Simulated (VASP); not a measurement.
Here is the system:

```
CELL_PARAMETERS angstrom
      7.89216     0.00000     0.00000
      0.00000     7.89216     0.00000
      0.00000     0.00000    11.83823
ATOMIC_POSITIONS crystal
  Sr 0.99882 0.99064 0.00011
  Sr 0.00309 0.99044 0.32856
  Sr 0.00518 0.98928 0.66995
  Sr 0.99870 0.48983 0.00185
  Sr 0.00426 0.48974 0.33210
  Sr 0.00380 0.49235 0.67147
  Sr 0.49920 0.99076 0.99991
  Sr 0.49990 0.98879 0.33243
  Sr 0.49561 0.98825 0.66690
  Sr 0.49815 0.49079 0.00147
  Sr 0.49580 0.49171 0.31750
  Sr 0.49336 0.48884 0.68691
  Ti 0.25031 0.23106 0.17175
  Ti 0.26225 0.23922 0.50656
  Ti 0.24509 0.23240 0.84118
  Ti 0.24487 0.73448 0.17417
  Ti 0.26513 0.73670 0.50727
  Ti 0.24171 0.73517 0.84190
  Ti 0.75205 0.23169 0.16007
  Ti 0.75655 0.23790 0.49416
  Ti 0.74825 0.23074 0.82751
  Ti 0.74790 0.73359 0.16168
  Ti 0.76338 0.76019 0.49716
  Ti 0.74539 0.73370 0.83036
  O  0.25092 0.00277 0.15427
  O  0.99814 0.26782 0.16702
  O  0.24667 0.25174 0.99737
  O  0.24445 0.00527 0.49074
  O  0.98485 0.28735 0.50314
  O  0.24206 0.24837 0.33010
  O  0.25396 0.00249 0.82478
  O  0.00057 0.26780 0.83787
  O  0.24091 0.25185 0.66415
  O  0.25246 0.50468 0.15604
  O  0.00056 0.77091 0.15960
  O  0.25072 0.75499 0.99404
  O  0.25882 0.50419 0.48610
  O  0.99010 0.72827 0.49595
  O  0.24315 0.75563 0.32575
  O  0.25173 0.50456 0.82645
  O  0.00306 0.76972 0.82987
  O  0.24650 0.75287 0.65944
  O  0.75092 0.00506 0.17674
  O  0.49965 0.26716 0.16690
  O  0.74970 0.25237 0.00562
  O  0.73856 0.00198 0.50529
  O  0.49290 0.24954 0.50527
  O  0.74754 0.25285 0.34004
  O  0.75388 0.00297 0.84373
  O  0.50028 0.26801 0.83783
  O  0.75005 0.25285 0.67244
  O  0.75167 0.50585 0.17561
  O  0.50130 0.76612 0.16198
  O  0.75260 0.75564 0.00084
  O  0.69623 0.50773 0.50718
  O  0.49434 0.76748 0.49115
  O  0.75236 0.75461 0.33521
  O  0.75235 0.50487 0.84333
  O  0.50076 0.76617 0.82801
  O  0.75353 0.75455 0.66728
  H  0.57407 0.51489 0.50229
```
Cell charge +1.

Method: PBE GGA, VASP's PBE PAW potentials (set 64) (plane waves; VASP). Settings: PREC = Normal, LREAL = Auto, ISYM = 0, NELECT = 384.0, EDIFF = 1E-5, 400 eV cut-off, 1×1×1 Γ-centred mesh, Gaussian smearing of 0.050 eV, potentials Sr_sv Ti O H.

At this cut-off the stress carries a Pulay error, which pulls relaxed volumes low. The cell is charged, with a uniform compensating background. The supercell is sampled at Γ alone, which is coarse: total energies, pressure and levels can be off, energies of defects by several tenths of an eV.

### Question
The ions are relaxed. Give the cell that the relaxation ends in.

### Answer

```
CELL_PARAMETERS angstrom
      7.89216     0.00000     0.00000
      0.00000     7.89216     0.00000
      0.00000     0.00000    11.83823
ATOMIC_POSITIONS crystal
  Sr 0.00792 0.98922 0.99755
  Sr 0.00700 0.99153 0.32603
  Sr 0.01413 0.98924 0.66826
  Sr 0.00839 0.48672 0.99775
  Sr 0.01110 0.49467 0.32772
  Sr 0.01261 0.49385 0.66961
  Sr 0.50929 0.98923 0.00174
  Sr 0.50871 0.99461 0.32877
  Sr 0.50791 0.99316 0.67371
  Sr 0.51145 0.49012 0.00164
  Sr 0.50309 0.48888 0.31228
  Sr 0.49743 0.49111 0.69009
  Ti 0.25950 0.23396 0.17022
  Ti 0.26447 0.23017 0.50397
  Ti 0.26002 0.23507 0.83989
  Ti 0.26096 0.73732 0.17081
  Ti 0.27510 0.74061 0.50383
  Ti 0.26023 0.73751 0.84032
  Ti 0.76360 0.23546 0.16014
  Ti 0.76419 0.23621 0.49504
  Ti 0.76231 0.23498 0.82699
  Ti 0.76359 0.73762 0.15928
  Ti 0.76303 0.74941 0.49413
  Ti 0.76347 0.73727 0.82716
  O  0.23967 0.00326 0.15654
  O  0.99554 0.26512 0.16926
  O  0.23670 0.24984 0.99744
  O  0.19293 0.00575 0.49385
  O  0.98479 0.31320 0.50042
  O  0.24470 0.25272 0.33042
  O  0.24700 0.00356 0.82376
  O  0.99481 0.25927 0.83283
  O  0.24272 0.25368 0.66309
  O  0.23781 0.50518 0.15718
  O  0.99477 0.76993 0.16854
  O  0.23970 0.75248 0.99762
  O  0.30496 0.50679 0.49376
  O  0.98846 0.70500 0.50097
  O  0.24319 0.75248 0.33118
  O  0.23236 0.50503 0.82553
  O  0.99471 0.77560 0.83314
  O  0.24447 0.75170 0.66253
  O  0.73739 0.00407 0.17756
  O  0.49328 0.26637 0.16198
  O  0.74796 0.24811 0.00298
  O  0.78933 0.00059 0.50373
  O  0.49456 0.21079 0.50091
  O  0.73940 0.25477 0.33758
  O  0.73023 0.00430 0.84067
  O  0.49330 0.27206 0.83931
  O  0.73841 0.25427 0.66866
  O  0.74211 0.50438 0.17208
  O  0.49433 0.76388 0.16579
  O  0.74478 0.75510 0.00263
  O  0.66903 0.50768 0.50511
  O  0.49403 0.81471 0.50055
  O  0.74070 0.74868 0.33736
  O  0.74549 0.50473 0.84467
  O  0.49398 0.75785 0.83563
  O  0.74082 0.74895 0.66894
  H  0.54317 0.51048 0.50119
```
Cell charge +1.

### Question
How much energy does the relaxation gain?

### Answer
The energy (σ→0) changes by -15.4 meV/atom, in 74 ionic steps, to -481.1471 eV. The first 25 steps:

```json
[
 {"step": "1", "E(σ→0) (eV)": "-480.2102", "max force (eV/Å)": "1.097", "pressure (GPa)": "-0.89", "volume (Å³)": "737.36"},
 {"step": "2", "E(σ→0) (eV)": "-480.3109", "max force (eV/Å)": "1.402", "pressure (GPa)": "-2.13", "volume (Å³)": "737.36"},
 {"step": "3", "E(σ→0) (eV)": "-480.3512", "max force (eV/Å)": "0.877", "pressure (GPa)": "-1.76", "volume (Å³)": "737.36"},
 {"step": "4", "E(σ→0) (eV)": "-480.4052", "max force (eV/Å)": "2.015", "pressure (GPa)": "-1.83", "volume (Å³)": "737.36"},
 {"step": "5", "E(σ→0) (eV)": "-480.4144", "max force (eV/Å)": "1.194", "pressure (GPa)": "-1.82", "volume (Å³)": "737.36"},
 {"step": "6", "E(σ→0) (eV)": "-480.4764", "max force (eV/Å)": "0.453", "pressure (GPa)": "-1.79", "volume (Å³)": "737.36"},
 {"step": "7", "E(σ→0) (eV)": "-480.4875", "max force (eV/Å)": "0.638", "pressure (GPa)": "-1.75", "volume (Å³)": "737.36"},
 {"step": "8", "E(σ→0) (eV)": "-480.5324", "max force (eV/Å)": "0.310", "pressure (GPa)": "-1.54", "volume (Å³)": "737.36"},
 {"step": "9", "E(σ→0) (eV)": "-480.5360", "max force (eV/Å)": "0.360", "pressure (GPa)": "-1.44", "volume (Å³)": "737.36"},
 {"step": "10", "E(σ→0) (eV)": "-480.5644", "max force (eV/Å)": "0.331", "pressure (GPa)": "-1.48", "volume (Å³)": "737.36"},
 {"step": "11", "E(σ→0) (eV)": "-480.5826", "max force (eV/Å)": "0.399", "pressure (GPa)": "-1.52", "volume (Å³)": "737.36"},
 {"step": "12", "E(σ→0) (eV)": "-480.6065", "max force (eV/Å)": "0.219", "pressure (GPa)": "-1.51", "volume (Å³)": "737.36"},
 {"step": "13", "E(σ→0) (eV)": "-480.6192", "max force (eV/Å)": "0.484", "pressure (GPa)": "-1.48", "volume (Å³)": "737.36"},
 {"step": "14", "E(σ→0) (eV)": "-480.6391", "max force (eV/Å)": "0.485", "pressure (GPa)": "-1.49", "volume (Å³)": "737.36"},
 {"step": "15", "E(σ→0) (eV)": "-480.6397", "max force (eV/Å)": "0.655", "pressure (GPa)": "-1.48", "volume (Å³)": "737.36"},
 {"step": "16", "E(σ→0) (eV)": "-480.6579", "max force (eV/Å)": "0.272", "pressure (GPa)": "-1.42", "volume (Å³)": "737.36"},
 {"step": "17", "E(σ→0) (eV)": "-480.6587", "max force (eV/Å)": "0.460", "pressure (GPa)": "-1.40", "volume (Å³)": "737.36"},
 {"step": "18", "E(σ→0) (eV)": "-480.6816", "max force (eV/Å)": "0.423", "pressure (GPa)": "-1.45", "volume (Å³)": "737.36"},
 {"step": "19", "E(σ→0) (eV)": "-480.7248", "max force (eV/Å)": "0.309", "pressure (GPa)": "-1.51", "volume (Å³)": "737.36"},
 {"step": "20", "E(σ→0) (eV)": "-480.6276", "max force (eV/Å)": "0.915", "pressure (GPa)": "-1.35", "volume (Å³)": "737.36"},
 {"step": "21", "E(σ→0) (eV)": "-480.7282", "max force (eV/Å)": "0.370", "pressure (GPa)": "-1.51", "volume (Å³)": "737.36"},
 {"step": "22", "E(σ→0) (eV)": "-480.7568", "max force (eV/Å)": "0.327", "pressure (GPa)": "-1.50", "volume (Å³)": "737.36"},
 {"step": "23", "E(σ→0) (eV)": "-480.7904", "max force (eV/Å)": "0.492", "pressure (GPa)": "-1.43", "volume (Å³)": "737.36"},
 {"step": "24", "E(σ→0) (eV)": "-480.7914", "max force (eV/Å)": "0.537", "pressure (GPa)": "-1.40", "volume (Å³)": "737.36"},
 {"step": "25", "E(σ→0) (eV)": "-480.8286", "max force (eV/Å)": "0.429", "pressure (GPa)": "-1.36", "volume (Å³)": "737.36"}
]
```

The cell is a supercell with a defect, built from SrTiO3 (cubic perovskite, the ideal cubic form; the compound distorts at low or room temperature): H_i, charge +1. The run is not spin-polarised, so no state with unpaired spins was tried.
